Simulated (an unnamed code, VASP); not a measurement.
**WS2 in two plane-wave programs**

One calculation is typed for both programs; each brings its own data sets. How far apart do they land? The cell is taken from a series of runs on this material, whose earlier steps may have relaxed, scaled, displaced or heated it; both programs get it as it stands.

Main program and level: unnamed code; plane waves, with VASP 6.6.1 beside it; PBEsol.

## 1. Set-up

The cell holds 3 atoms: 1 W and 2 S. Cell: a = 3.145 Å, b = 3.145 Å, c = 29.504 Å, α = 90.0°, β = 90.0°, γ = 120.0°. It derives from WS2. Vacuum lies along c.

## 2. The unnamed code: zone-centre phonons, PBEsol

The unnamed code runs on its PAW soft_1 files.

Second derivatives magnify differences that forces hide, and they need a tight electronic threshold.

File input.yaml:

```yaml
crystal:
  lattice:
    - [3.1452997703, 0.0, 0.0]
    - [-1.5726498852, 2.7239095036, 0.0]
    - [0.0, 0.0, 29.504]
  atoms:
    - { symbol: W, position: [0.0, 0.0, 0.3389370933] }
    - { symbol: S, position: [0.3333333333, 0.6666666667, 0.392828632] }
    - { symbol: S, position: [0.6666666667, 0.3333333333, 0.2850455545] }
  periodic: [true, true, false]
kpoints:
  mp_grid: { grid: [18, 18, 1] }
hamiltonian:
  xc: pbesol
  pseudopotentials: { kind: paw, paw: { folder: soft_1 }, xc_functional: pbe }
scf:
  occupations: { method: methfessel_paxton, width: 0.2 }
output:
  eigenvalues: true
phonons:
  method: dfpt
  qmesh: [6, 6, 1]
  temperatures: { t_max: 1000, t_step: 50 }
  qpath:
    path:
      - [0.0, 0.0, 0.0]
      - [0.5, 0.0, 0.0]
      - [0.33333333, 0.33333333, 0.0]
      - [0.0, 0.0, 0.0]
    npoints: 10
```

Command:

```bash
> dft run input.yaml --threads 4 --pin off --max-ram 16384MiB --backend cpu --events-out ev --progress --plain --runs-dir out
```

Numbers of over 12 decimals in the logs are rounded to 6 here.

What it wrote:

```text
Warning: crystal.symmetry: narrowed to the stabiliser of the run's FFT grids — unitary ops 12 → 6. A phonons.method: dfpt run fills in the rows of the dynamical matrix that it does not solve by its symmetry operations, which is exact only for operations that map its FFT grids onto themselves: filled in by any other, the frequencies could depend on the order in which like atoms are typed, or, by more than the grids' own error, on where the crystal sits among the grids' points. Excluded: 6 operations. The run can therefore solve more perturbations, solve them on more k-points, or both, and cost more. [rest of the remark cut]
Engine: dft, aarch64-unknown-linux-gnu
Pseudopotentials: kind: paw
Pseudopotential: W, paw, valence charge 14, recommended cutoff 420 eV (normal), soft_1/W.paw
Pseudopotential: S, paw, valence charge 6, recommended cutoff 420 eV (normal), soft_1/S.paw
Functional definition: PBEsol
  exchange = pbesol_x
  correlation = pbesol_c
Crystal: 3 atoms, lattice volume = 252.776 Å³
Basis set: ecut = 420 eV, 4923 PW (Γ), exchange–correlation on 48×48×400 points (8 copies of the dense FFT grid, shifted against one another)
Bands: 17, of which v1, the nominal top of the filled ones, is band 13 counted from 1 (12 counted from 0)
Symmetry: 12 space group operations
k-points: 37 of 324 (irreducible under 6 space group operations, time reversal used)
Non-local potential: W, projectors of the file, l = 0: 3, l = 1: 2, l = 2: 2, l = 3: 1
Non-local potential: S, projectors of the file, l = 0: 2, l = 1: 2, l = 2: 1
PAW form: soft (Blöchl's): semilocal exchange-correlation on the pseudo side does not see the compensation charge
PAW frozen core: W, regenerated for the run's functional, and the local potential with it (the file was generated under x = pbe(κ = 0.804, μ = 0.219515), c = pbe(β = 0.066725))
PAW frozen core: S, regenerated for the run's functional, and the local potential with it (the file was generated under x = pbe(κ = 0.804, μ = 0.219515), c = pbe(β = 0.066725))
PAW one-centre angular grid: W, 590 points (default); XC on 64 Gauss nodes
PAW one-centre angular grid: S, 110 points (default); XC on 64 Gauss nodes
Initial density: superposition of atomic densities (neutral atoms: chi_scale 0, normalization atom)
Initial wavefunctions: pseudopotential atomic-orbital guess
Functional: x = pbesol(κ = 0.804, μ = 0.123457), c = pbesol(β = 0.046)
SCF iter   1: F=—  HF=-12029.580221 eV  |F-HF|=—  |Δ(HF+E_count)|=         —  Δρ=2.03e-2  dr2=1.22e0  ethr=3.10e-3  ⟨swp⟩=16.5  Hψ=6941  notcnv=0
preconditioner: auto → LDOS  [insulator: Δε(μ)=0.178 eV  Ē_g=8.916 eV  σ=0.200 eV  W_gap=0.57  n_scr=16 (ndim 8)  ℏωp=9.9 eV  f_vac=0.755  D(μ)=0.93/eV (n_scr^D=6)  ε∞_Penn≈2.2  β→1.0]
SCF iter   2: F=—  HF=-12029.368157 eV  |F-HF|=—  |Δ(HF+E_count)|=   2.12e-1  S|Δr|=    0.00e0  Δρ=1.14e-2  dr2=6.53e-1  ethr=3.10e-3  ⟨swp⟩=4.9  Hψ=2322  notcnv=0
SCF iter   3: F=—  HF=-12029.161257 eV  |F-HF|=—  |Δ(HF+E_count)|=   2.07e-1  S|Δr|=    0.00e0  Δρ=2.02e-3  dr2=1.57e-2  ethr=2.51e-3  ⟨swp⟩=3.5  Hψ=1591  notcnv=0
SCF iter   4: F=—  HF=-12029.159516 eV  |F-HF|=—  |Δ(HF+E_count)|=   1.74e-3  S|Δr|=    0.00e0  Δρ=6.81e-4  dr2=1.53e-3  ethr=6.03e-5  ⟨swp⟩=3.4  Hψ=1564  notcnv=0
SCF iter   5: F=—  HF=-12029.159155 eV  |F-HF|=—  |Δ(HF+E_count)|=   3.60e-4  S|Δr|=    0.00e0  Δρ=1.61e-4  dr2=2.77e-5  ethr=5.89e-6  ⟨swp⟩=3.8  Hψ=1500  notcnv=0
SCF iter   6: F=—  HF=-12029.159178 eV  |F-HF|=—  |Δ(HF+E_count)|=   2.24e-5  S|Δr|=    0.00e0  Δρ=2.65e-5  dr2=2.18e-6  ethr=1.06e-7  ⟨swp⟩=3.7  Hψ=1544  notcnv=0
SCF iter   7: F=—  HF=-12029.159064 eV  |F-HF|=—  |Δ(HF+E_count)|=   1.13e-4  S|Δr|=    0.00e0  Δρ=6.06e-6  dr2=7.50e-8  ethr=8.39e-9  ⟨swp⟩=3.8  Hψ=1437  notcnv=0
SCF iter   8: F=—  HF=-12029.159065 eV  |F-HF|=—  |Δ(HF+E_count)|=   1.40e-7  S|Δr|=    0.00e0  Δρ=1.46e-6  dr2=4.83e-9  ethr=2.88e-10  ⟨swp⟩=3.1  Hψ=1382  notcnv=0
SCF iter   9: F=—  HF=-12029.159065 eV  |F-HF|=—  |Δ(HF+E_count)|=   7.72e-9  S|Δr|=    0.00e0  Δρ=4.87e-7  dr2=4.25e-10  ethr=1.86e-11  ⟨swp⟩=3.6  Hψ=1563  notcnv=0
SCF iter  10: F=—  HF=-12029.159065 eV  |F-HF|=—  |Δ(HF+E_count)|=  3.06e-10  S|Δr|=    0.00e0  Δρ=1.11e-7  dr2=2.34e-11  ethr=1.64e-12  ⟨swp⟩=4.0  Hψ=1607  notcnv=0
SCF iter  11: F=-12029.159065 eV  HF=-12029.159065 eV  |F-HF|=3.64e-12  |Δ(HF+E_count)|=  6.18e-11  S|Δr|=    0.00e0  Δρ=7.52e-9  dr2=1.34e-13  ethr=1.00e-12  ⟨swp⟩=15.2  Hψ=5490  notcnv=0
SCF 1 converged in 11 iterations: F = -12029.159065 eV  dr2 = 1.34e-13
  greatest PAW one-centre occupation: 0.999 electrons in one spin orbital (limit 2), on the W atom at site 0 (counted from 0), in its partial waves of l = 0
phonons: the bands overlap, so this run is a metal and interpolates without the dipole-dipole term. If the crystal is really an insulator or semiconductor, its LO-TO splitting is missing
NSCF: frozen V_eff on 37 k-points
NSCF: frozen V_eff on 91 k-points
DFPT response loops at q = (0, 0, 0) (fractional): preconditioner auto → none (partly filled bands, converged f_vac=0.761); β = 0.50; Broyden in place of MSR1
NSCF: frozen V_eff on 342 k-points
DFPT response loops at q = (0, 0.166667, 0) (fractional): mixed as the last ones told, above
NSCF: frozen V_eff on 342 k-points
DFPT response loops at q = (0, 0.333333, 0) (fractional): mixed as the last ones told, above
NSCF: frozen V_eff on 182 k-points
DFPT response loops at q = (0, -0.5, 0) (fractional): mixed as the last ones told, above
NSCF: frozen V_eff on 648 k-points
DFPT response loops at q = (0.166667, 0.166667, 0) (fractional): mixed as the last ones told, above
NSCF: frozen V_eff on 648 k-points
DFPT response loops at q = (0.166667, 0.333333, 0) (fractional): mixed as the last ones told, above
NSCF: frozen V_eff on 342 k-points
DFPT response loops at q = (0.333333, 0.333333, 0) (fractional): mixed as the last ones told, above
SCF converged after 11 iterations
Stability not checked: this state was not tested for a lower state beside it, because cold or Methfessel-Paxton smearing, or corrected tetrahedra, fill the levels in a way that the test cannot read (fill_not_monotonic; see scf.lower_state_search)
Free energy (F): -12029.159065 eV
Harris-Foulkes:  -12029.159065 eV  (|F-HF|=3.64e-12)
Internal energy: -12029.162084 eV  (E = F + TS)
E sigma→0 (E₀):  -12029.159819 eV
Entropy (-TS):   0.003020 eV (1.007 meV/atom)
Fermi energy:    -4.888024 eV
Step filling:    the computed levels leave a gap of 0.0070 eV = 0.0 smearing widths at the electron count; against every level under it full and every level over it empty, smearing changes F+E_penalty+E_count by +0.582 meV and its σ→0 estimate by -0.173 meV
--- Per-component energies (eV) ---
  E_band       = -623.908072
  E_kinetic    = 634.404449
  E_local      = -43856.252642  (includes V_loc(G=0)·N_el)
  E_nonlocal   = 46.946364
  E_hartree    = 21565.584065
  E_xc         = -442.162808
  E_vxc        = -396.598279  (∫ρ·V_xc dr)
  E_paw        = -9635.721151  (= ΣΔE_a)
  E_vpaw       = -183.576277  (= ΣTr[D̂ρ^β])
  E_aug_tail   = 0.000156  (compensation charges beyond the density's cutoff)
  E_ewald      = 19657.693726
  E_core_change = 0.345757  (= ΣΔE_core)
  E_smearing   = 0.003020  (= −TS)
  E_closure    = 0.000000  (closes the sum)
  Σ components = -12029.159065   (vs F -12029.159065, Δ=0.00e0)
--- Band table (eV; the first three rows and the last of 37) ---
  k-point 0: bands = [... 9 lower, -8.2893, -5.9975, -5.6835, -5.6835, -5.2435, -5.2435, -1.3841, -1.3841]
  k-point 1: bands = [... 9 lower, -8.0586, -6.2536, -6.0143, -5.9159, -5.0053, -4.9187, -1.5760, -1.4082]
  k-point 2: bands = [... 9 lower, -7.7866, -7.0456, -6.4513, -5.9838, -4.7734, -4.5001, -1.9564, -1.4503]
  k-point 36: bands = [... 9 lower, -9.1335, -9.1335, -9.0807, -4.2888, -4.2888, -3.8400, -1.1442, -1.1442]
--- Phonons (Γ-DFPT): 6 representative perturbations + reference (Σ response iterations 27) ---
  ASR residual: 1.691e-5 → 0.000e0 eV/Å²; symmetrization residual: 8.723e-6 eV/Å²
  The last average, over the group as it would stand without the narrowing to the FFT grids, took up to 2.431e-7 eV/Å² of the zone centre's force constants
  ASR residual per site (eV/Å²): 1.08e-5 1.67e-5 1.69e-5
  Γ frequencies (cm⁻¹): 0.00 0.00 0.00 225.84 225.84 276.00 276.00 371.30 383.39
--- Phonons (arbitrary-q DFPT): 7 irreducible q on the 6×6×1 mesh ---
  q = [0.0000, 0.0000, 0.0000] (star 1, of the zone-centre solve; hermiticity 6.79e-7, symmetrization 2.14e-11, taken by the last average 9.46e-9): -0.00 0.00 0.00 225.84 225.84 276.00 276.00 371.30 383.39
  q = [0.0000, 0.1667, 0.0000] (star 6, 9 solved perturbations on 171 of 324 k-point pairs; hermiticity 4.74e-7, symmetrization 2.34e-10, taken by the last average 1.06e-7): 36.23 58.37 77.61 246.77 269.26 289.28 300.13 371.72 385.60
  q = [0.0000, 0.3333, 0.0000] (star 6, 9 solved perturbations on 171 of 324 k-point pairs; hermiticity 4.21e-7, symmetrization 3.43e-10, taken by the last average 1.48e-7): -41.82 88.15 94.51 270.64 298.55 315.19 337.34 359.51 375.23
  q = [0.0000, -0.5000, 0.0000] (star 3, 9 solved perturbations on 91 of 324 k-point pairs; hermiticity 3.81e-7, symmetrization 1.57e-10, taken by the last average 1.57e-7): -212.02 56.12 117.21 281.76 298.94 325.74 342.15 359.86 373.49
  q = [0.1667, 0.1667, 0.0000] (star 6, 6 solved perturbations in 1485 linear systems a pass and spin channel, the states on 324 of 324 k-point pairs; hermiticity 5.28e-7, symmetrization 2.66e-10, taken by the last average 1.37e-7): 78.03 88.05 89.87 261.83 287.98 303.87 329.06 363.09 369.10
  q = [0.1667, 0.3333, 0.0000] (star 12, 9 solved perturbations on 324 of 324 k-point pairs: no pair is spared here; hermiticity 3.94e-7, symmetrization 0.00e0, taken by the last average 1.79e-7): -157.69 54.87 111.56 286.53 303.51 323.85 345.86 350.67 364.65
  q = [0.3333, 0.3333, 0.0000] (star 2, 6 solved perturbations in 705 linear systems a pass and spin channel, the states on 171 of 324 k-point pairs; hermiticity 3.62e-7, symmetrization 1.07e-7, taken by the last average 8.16e-8): -152.50 -152.50 114.86 309.16 315.50 315.50 339.85 344.18 344.18
  sum rule: each row above includes the acoustic sum rule's correction from the zone centre's row sums; it moved no ω² by more than (0.38 cm⁻¹)²
  mesh force constants: q→R imaginary residual 3.10e-18; ASR residual 1.691e-5 → 0.000e0 eV/Å²; symmetrization residual 5.329e-15 eV/Å²
  interpolated dispersion: 31 rows × 9 modes
  density of states and harmonic sums: on the 24×24×1 q-mesh, interpolated from the force constants of a 6×6×1 supercell (no non-analytic term)
  largest difference from the sums on the solved wave vectors: F 1.86e-2 eV, S 2.22e-5 and C_V 3.59e-6 eV/K
  zero-point energy: 0.131168 eV/cell   skipped modes (ω ≤ 0): 47, of them read as no rigid motion or as one in doubt: 44 (7.309e-1 modes/cell left out, lowest -212.02 cm⁻¹)   left out of the sums: 8.18e-2 of the cell's modes: C_V's classical limit lies that fraction below 3 k_B per atom; for a crystal, a wire or a layer, F and S can be off by more, and a phonons.interpolated_qmesh denser along its periods is the remedy for the sampling
```

Wall time 22 min (4 threads of Arm Neoverse V1, shared host); peak memory 3.1 GiB.

Reading the cycles: dr2 is the Hartree energy of the density residual (eV), the measure of convergence; HF is the Harris–Foulkes estimate of the energy, which meets the free energy F at convergence.

(Continued in part 2 of 2.)

[Lines on the potential files, build, host, timing and source positions are cut from VASP's logs without a mark.]

[Logs are printed without paths, hosts, clocks, repeated set-up lines and the standing remarks that a program may print on its own settings, such as how far it seeks lower states.]

[Hosts, paths, dates, database ids (printed as entryN), source tags and the programs' standing remarks are cut or masked in the printed files.]

[VASP runs that did not converge can be left out without a line of their own.]
